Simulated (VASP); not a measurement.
## Sb2Au in a hypothetical fluorite structure (space group Fm-3m): computed properties

These are r2SCAN meta-GGA, VASP's PBE PAW potentials (set 64) (plane waves; VASP) values and carry that method's errors.

```
Quantity                                                                                                  Result
----------------------------------  ----------------------------------------------------------------------------
space group                                                                                          Fm-3m (225)
cell                                a = 6.8338 Å, b = 6.8338 Å, c = 6.8338 Å, α = 90.00°, β = 90.00°, γ = 90.00°
volume per atom                                                                                    26.59 Å³/atom
band gap (over mesh and band path)                                      none (metal, semimetal or under 0.01 eV)
band gap with spin-orbit coupling                                                                none (metallic)
density                                                                                               9.17 g/cm³
```

```xyz
3
Lattice="0.0000 3.4169 3.4169 3.4169 0.0000 3.4169 3.4169 3.4169 0.0000" Properties=species:S:1:pos:R:3 pbc="T T T"
Au     0.0000     0.0000     0.0000
Sb     1.7084     1.7084     1.7084
Sb     5.1253     5.1253     5.1253
```

Unless said otherwise, spin-orbit coupling is left out, though it shifts the bands of the heavy elements here.

The structure comes from an Sb2Au entry (Fm-3m) of the Crystallography Open Database that places the atoms as in fluorite. Real AuSb2 (aurostibite) has the pyrite structure (Pa-3), with Sb–Sb pairs that this cell lacks, so these values aren't those of the known compound. It was relaxed first, which changed the volume by +8 %. Symmetry was kept, so distortions that lower it aren't found. The electron count is odd and the run is not spin-polarised, which forces a metal.
